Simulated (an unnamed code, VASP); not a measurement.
# Cross-check of TiAu (Ti-Au-Au-Ti stack, (100) layers) between VASP and the unnamed code, part 2 of 3

Aim: how closely do two programs agree when they are given the same cell, functional and k mesh? The cell is taken from a series of runs on this material, whose earlier steps may have relaxed, scaled, displaced or heated it; both programs get it as it stands.

VASP 6.6.1 and the unnamed code.

So far: The structure; the unnamed code: zone-centre phonons, PBEsol.

## 3. VASP: zone-centre phonons, PBEsol

Level of this step: PBEsol; plane waves and PAW (Ti_sv, Au) (VASP).

The same cell, functional, mesh and smearing now go to VASP, with its own data sets.

Lines of VASP's logs that name or quote its potential files are left out.

INCAR

```
SYSTEM = TiAu
PREC = Accurate
ENCUT = 500
EDIFF = 1E-08
NELM = 120
ISMEAR = 1
SIGMA = 0.2
LREAL = .FALSE.
ALGO = Normal
GGA = PS
NBANDS = 29
LASPH = .TRUE.
LORBIT = 11
LWAVE = .FALSE.
LCHARG = .FALSE.
ISIF = 2
IBRION = 8
GGA_COMPAT = .FALSE.
NELMDL = -8
```

POSCAR

```
TiAu
1.0
    2.7569083539      0.0000000000      0.0000000000
    0.0000000000      2.7569083539      0.0000000000
    0.0000000000      0.0000000000     36.0400001536
Ti Au
2 2
Direct
    1.0000000000      1.0000000000      0.1506401278
    0.5000000000      0.5000000000      0.3243876171
    0.5000000000      0.5000000000      0.2059340737
    1.0000000000      1.0000000000      0.2690936712
```

KPOINTS

```
Automatic mesh
0
Gamma
6 6 1
0 0 0
```

Potentials, in the order of the species: Ti_sv and Au (PBE family, release 64).

Started as:

```sh
> mpirun -np 1 vasp_std
```

Output:

```text
[banner, memory and clock lines left out]
running    1 mpi-ranks, on    1 nodes
 distrk:  each k-point on    1 cores,    1 groups
 distr:  one band on    1 cores,    1 groups

 POSCAR found type information on POSCAR TiAu
 POSCAR found :  2 types and       4 ions
|                                                                             |
|               ----> ADVICE to this user running VASP <----                  |
|                                                                             |
|     You enforced a specific xc type in the INCAR file but a different       |
|     [... a line on the potential file left out ...]
|     I HOPE YOU KNOW WHAT YOU ARE DOING!                                     |
|                                                                             |

 LDA part: xc-table for (Slater+PW92), standard interpolation
 POSCAR, INCAR and KPOINTS ok, starting setup
 FFT: planning ... GRIDC
 FFT: planning ... GRID_SOFT
 FFT: planning ... GRID
 WAVECAR not read
 entering main loop
       N       E                     dE             d eps       ncg     rms          rms(c)
DAV:   1     0.410984924932E+03    0.41098E+03   -0.21902E+04   708   0.134E+03
DAV:   2     0.193625496635E+02   -0.39162E+03   -0.38002E+03   702   0.364E+02
DAV:   3    -0.203237981273E+02   -0.39686E+02   -0.38052E+02   940   0.107E+02
DAV:   4    -0.260165291581E+02   -0.56927E+01   -0.56071E+01   920   0.315E+01
DAV:   5    -0.264413221822E+02   -0.42479E+00   -0.42474E+00   812   0.711E+00
DAV:   6    -0.264499284336E+02   -0.86063E-02   -0.86056E-02   872   0.131E+00
DAV:   7    -0.264502445286E+02   -0.31610E-03   -0.31609E-03   849   0.184E-01
DAV:   8    -0.264502485174E+02   -0.39887E-05   -0.39884E-05   856   0.261E-02    0.175E+01
DAV:   9    -0.238279679951E+02    0.26223E+01   -0.16581E+01   694   0.271E+01    0.133E+01
DAV:  10    -0.234359439989E+02    0.39202E+00   -0.86760E+00   878   0.178E+01    0.500E+00
DAV:  11    -0.234944156054E+02   -0.58472E-01   -0.63558E+00   776   0.186E+01    0.773E+00
DAV:  12    -0.229769169355E+02    0.51750E+00   -0.13306E+00   750   0.735E+00    0.207E+00
DAV:  13    -0.229308243458E+02    0.46093E-01   -0.29205E-01   866   0.262E+00    0.292E-01
DAV:  14    -0.229323041743E+02   -0.14798E-02   -0.20358E-02   843   0.705E-01    0.242E-01
[...]
DAV:  27    -0.229337742028E+02   -0.26205E-05   -0.67299E-08   480   0.718E-04    0.276E-04
DAV:  28    -0.229337762926E+02   -0.20898E-05   -0.66058E-08   423   0.451E-04    0.235E-04
DAV:  29    -0.229337773555E+02   -0.10629E-05   -0.43903E-08   447   0.663E-04    0.166E-04
DAV:  30    -0.229337776579E+02   -0.30239E-06   -0.46969E-09   394   0.267E-04    0.986E-05
DAV:  31    -0.229337778163E+02   -0.15839E-06   -0.31926E-09   376   0.161E-04    0.174E-05
DAV:  32    -0.229337778374E+02   -0.21106E-07   -0.11524E-10   350   0.857E-05    0.122E-05
DAV:  33    -0.229337778581E+02   -0.20682E-07   -0.10804E-10   350   0.562E-05    0.113E-05
DAV:  34    -0.229337778630E+02   -0.49604E-08    0.18893E-10   350   0.351E-05
   1 F= -.22933778E+02 E0= -.22932809E+02  d E =-.290603E-02
 Linear response reoptimize wavefunctions to high precision
DAV:   1    -0.229337778646E+02   -0.15207E-08    0.20995E-10   350   0.193E-05
DAV:   2    -0.229337778645E+02    0.29104E-10    0.23110E-10   350   0.111E-05
 Linear response DOF=           4
 Linear response progress:
  Degree of freedom:   1/  4
       N       E                     dE             d eps       ncg     rms          rms(c)
RMM:   1    -0.490746060420E+00   -0.49075E+00    0.40535E+01   956   0.104E+02
RMM:   2    -0.470629257205E+00    0.20117E-01   -0.25969E-01  1540   0.288E+00    0.230E-01
RMM:   3    -0.469194932010E+00    0.14343E-02   -0.26838E-02  1716   0.700E-01    0.999E-02
RMM:   4    -0.469923589844E+00   -0.72866E-03   -0.83888E-03  2067   0.313E-01    0.104E-01
RMM:   5    -0.469995136315E+00   -0.71546E-04   -0.10407E-03  1972   0.118E-01    0.320E-02
RMM:   6    -0.470506107589E+00   -0.51097E-03   -0.24596E-04  2094   0.533E-02    0.843E-03
RMM:   7    -0.470793125751E+00   -0.28702E-03   -0.37121E-05  2149   0.222E-02    0.518E-03
RMM:   8    -0.470831237650E+00   -0.38112E-04   -0.10725E-05  2100   0.117E-02    0.232E-03
RMM:   9    -0.470875686012E+00   -0.44448E-04   -0.38186E-06  2193   0.593E-03    0.554E-04
RMM:  10    -0.470882383098E+00   -0.66971E-05   -0.77799E-07  2291   0.319E-03    0.274E-04
RMM:  11    -0.470877782791E+00    0.46003E-05   -0.90497E-07  2252   0.185E-03    0.222E-04
RMM:  12    -0.470877603804E+00    0.17899E-06   -0.61922E-07  2270   0.126E-03    0.716E-05
RMM:  13    -0.470878767075E+00   -0.11633E-05   -0.31767E-07  2358   0.906E-04    0.437E-05
RMM:  14    -0.470879699705E+00   -0.93263E-06   -0.49939E-07  2294   0.707E-04    0.236E-05
RMM:  15    -0.470879794239E+00   -0.94534E-07    0.38723E-08  2374   0.595E-04    0.121E-05
RMM:  16    -0.470879660662E+00    0.13358E-06   -0.13205E-07  2370   0.518E-04    0.128E-05
RMM:  17    -0.470879655875E+00    0.47870E-08   -0.17188E-08  2390   0.472E-04    0.911E-06
 first order change of Fermi-energy  -0.15855E-02
 force on displaced ion       1 direction 1 :  -2.479   0.000   0.007
 Linear response progress:
  Degree of freedom:   2/  4
       N       E                     dE             d eps       ncg     rms          rms(c)
RMM:   1    -0.100242894268E+01   -0.10024E+01    0.11028E+01   624   0.962E+01
RMM:   2    -0.955062826973E+00    0.47366E-01   -0.25437E-01   943   0.289E+00    0.268E-01
RMM:   3    -0.955066479320E+00   -0.36523E-05   -0.34702E-02  1062   0.807E-01    0.138E-01
RMM:   4    -0.964177629749E+00   -0.91112E-02   -0.16926E-02  1151   0.455E-01    0.659E-01
RMM:   5    -0.957804326369E+00    0.63733E-02   -0.22858E-03  1114   0.264E-01    0.920E-02
RMM:   6    -0.958161897939E+00   -0.35757E-03   -0.62465E-04  1165   0.102E-01    0.462E-02
RMM:   7    -0.958717370242E+00   -0.55547E-03   -0.11832E-04  1212   0.494E-02    0.264E-02
RMM:   8    -0.959420851175E+00   -0.70348E-03   -0.37679E-05  1120   0.333E-02    0.244E-02
RMM:   9    -0.959582665150E+00   -0.16181E-03   -0.14049E-05  1199   0.186E-02    0.178E-03
RMM:  10    -0.959543865986E+00    0.38799E-04   -0.76178E-06  1321   0.868E-03    0.237E-03
RMM:  11    -0.959565346142E+00   -0.21480E-04   -0.16500E-06  1298   0.415E-03    0.106E-03
RMM:  12    -0.959582482032E+00   -0.17136E-04   -0.21995E-06  1330   0.219E-03    0.338E-04
RMM:  13    -0.959583822046E+00   -0.13400E-05   -0.11273E-06  1378   0.132E-03    0.198E-04
RMM:  14    -0.959579791914E+00    0.40301E-05    0.13432E-07  1352   0.864E-04    0.169E-04
RMM:  15    -0.959578647166E+00    0.11447E-05   -0.47956E-07  1302   0.687E-04    0.846E-05
RMM:  16    -0.959577092948E+00    0.15542E-05   -0.32803E-07  1380   0.529E-04    0.626E-05
RMM:  17    -0.959578133370E+00   -0.10404E-05    0.84514E-08  1334   0.441E-04    0.320E-05
RMM:  18    -0.959578218492E+00   -0.85121E-07   -0.14005E-08  1400   0.372E-04    0.182E-05
RMM:  19    -0.959577961709E+00    0.25678E-06   -0.21476E-07  1370   0.329E-04    0.118E-05
RMM:  20    -0.959577927772E+00    0.33938E-07   -0.93827E-08  1359   0.306E-04    0.873E-06
RMM:  21    -0.959577772106E+00    0.15567E-06   -0.13091E-07  1311   0.292E-04    0.840E-06
RMM:  22    -0.959577883891E+00   -0.11178E-06   -0.16095E-08  1409   0.268E-04    0.634E-06
RMM:  23    -0.959577889224E+00   -0.53334E-08   -0.98537E-08  1394   0.256E-04    0.849E-06
 first order change of Fermi-energy  -0.16376E+00
 force on displaced ion       1 direction 3 :  -0.000  -0.000  -5.353
 Linear response progress:
  Degree of freedom:   3/  4
       N       E                     dE             d eps       ncg     rms          rms(c)
RMM:   1    -0.271014632898E+00   -0.27101E+00   -0.23250E-01  1760   0.247E+00
RMM:   2    -0.269507119440E+00    0.15075E-02   -0.16516E-02  1772   0.561E-01    0.113E-01
RMM:   3    -0.268882007183E+00    0.62511E-03   -0.12188E-03  1808   0.169E-01    0.657E-02
RMM:   4    -0.270210608071E+00   -0.13286E-02   -0.69362E-04  1875   0.167E-01    0.296E-01
RMM:   5    -0.268659491618E+00    0.15511E-02   -0.44182E-04  1777   0.104E-01    0.191E-02
RMM:   6    -0.268640816942E+00    0.18675E-04   -0.95009E-05  1973   0.372E-02    0.104E-02
RMM:   7    -0.268606548558E+00    0.34268E-04   -0.24186E-05  2028   0.193E-02    0.766E-03
RMM:   8    -0.268587632673E+00    0.18916E-04   -0.97839E-06  1954   0.107E-02    0.333E-03
RMM:   9    -0.268580247172E+00    0.73855E-05   -0.34767E-06  2100   0.554E-03    0.103E-03
RMM:  10    -0.268575083673E+00    0.51635E-05    0.74507E-07  2186   0.246E-03    0.545E-04
RMM:  11    -0.268572394973E+00    0.26887E-05   -0.22708E-06  2256   0.126E-03    0.743E-04
RMM:  12    -0.268570588051E+00    0.18069E-05    0.11408E-06  2118   0.806E-04    0.948E-05
RMM:  13    -0.268570744415E+00   -0.15636E-06   -0.78525E-07  2284   0.509E-04    0.418E-05
RMM:  14    -0.268570761451E+00   -0.17036E-07   -0.17759E-07  2331   0.360E-04    0.235E-05
RMM:  15    -0.268570799212E+00   -0.37761E-07   -0.22301E-07  2387   0.277E-04    0.171E-05
RMM:  16    -0.268570880945E+00   -0.81733E-07   -0.17195E-07  2353   0.233E-04    0.553E-06
RMM:  17    -0.268570904642E+00   -0.23697E-07   -0.12698E-07  2382   0.209E-04    0.441E-06
RMM:  18    -0.268570904318E+00    0.32417E-09   -0.58553E-08  2323   0.194E-04    0.319E-06
 first order change of Fermi-energy   0.62387E-03
 force on displaced ion       3 direction 1 :  -3.137   0.000  -0.005
 Linear response progress:
  Degree of freedom:   4/  4
       N       E                     dE             d eps       ncg     rms          rms(c)
RMM:   1    -0.351228483628E+00   -0.35123E+00   -0.23257E-01  1142   0.268E+00
RMM:   2    -0.348737742129E+00    0.24907E-02   -0.18057E-02  1068   0.622E-01    0.198E-01
RMM:   3    -0.351995367305E+00   -0.32576E-02   -0.31816E-03  1053   0.321E-01    0.468E-01
RMM:   4    -0.349839498225E+00    0.21559E-02   -0.24738E-03  1076   0.226E-01    0.309E-01
RMM:   5    -0.348566172504E+00    0.12733E-02   -0.73929E-04  1066   0.138E-01    0.116E-01
RMM:   6    -0.348606277502E+00   -0.40105E-04   -0.39755E-04  1054   0.104E-01    0.539E-02
RMM:   7    -0.348569028861E+00    0.37249E-04   -0.10181E-04  1079   0.563E-02    0.165E-02
RMM:   8    -0.348542913866E+00    0.26115E-04   -0.49373E-05  1239   0.274E-02    0.182E-02
RMM:   9    -0.348514485172E+00    0.28429E-04   -0.92075E-06  1197   0.137E-02    0.718E-03
RMM:  10    -0.348498576065E+00    0.15909E-04   -0.51761E-06  1270   0.708E-03    0.142E-03
RMM:  11    -0.348496613856E+00    0.19622E-05   -0.34155E-07  1363   0.319E-03    0.639E-04
RMM:  12    -0.348496498672E+00    0.11518E-06   -0.12134E-08  1286   0.168E-03    0.341E-04
RMM:  13    -0.348498037670E+00   -0.15390E-05   -0.58108E-07  1299   0.984E-04    0.108E-04
RMM:  14    -0.348498365060E+00   -0.32739E-06    0.66450E-07  1368   0.606E-04    0.655E-05
RMM:  15    -0.348498788552E+00   -0.42349E-06    0.55544E-07  1352   0.421E-04    0.465E-05
RMM:  16    -0.348498832391E+00   -0.43839E-07   -0.78826E-08  1398   0.306E-04    0.383E-05
RMM:  17    -0.348498795935E+00    0.36456E-07   -0.43345E-08  1306   0.291E-04    0.562E-05
RMM:  18    -0.348498773184E+00    0.22752E-07    0.31815E-08  1352   0.237E-04    0.161E-05
RMM:  19    -0.348498701450E+00    0.71734E-07   -0.22272E-07  1365   0.214E-04    0.109E-05
RMM:  20    -0.348498704216E+00   -0.27655E-08    0.17256E-07  1353   0.195E-04    0.410E-06
RMM:  21    -0.348498706736E+00   -0.25202E-08   -0.18439E-07  1341   0.189E-04    0.406E-06
RMM:  22    -0.348498720386E+00   -0.13650E-07    0.99100E-08  1349   0.183E-04    0.484E-06
RMM:  23    -0.348498716088E+00    0.42972E-08    0.14600E-09  1355   0.178E-04    0.276E-06
 first order change of Fermi-energy   0.24173E+00
 force on displaced ion       3 direction 3 :   0.000   0.000  -8.088
 Linear response finished
```

Hardware: 1 MPI rank of AMD EPYC 7R43 (Zen 3), shared host.

[end of part 2 of 3]

[Lines on the potential files, build, host, timing and source positions are cut from VASP's logs without a mark.]

[Logs are printed without paths, hosts, clocks, repeated set-up lines and the standing remarks that a program may print on its own settings, such as how far it seeks lower states.]

[Hosts, paths, dates, database ids (printed as entryN), source tags and the programs' standing remarks are cut or masked in the printed files.]

[VASP runs that did not converge can be left out without a line of their own.]
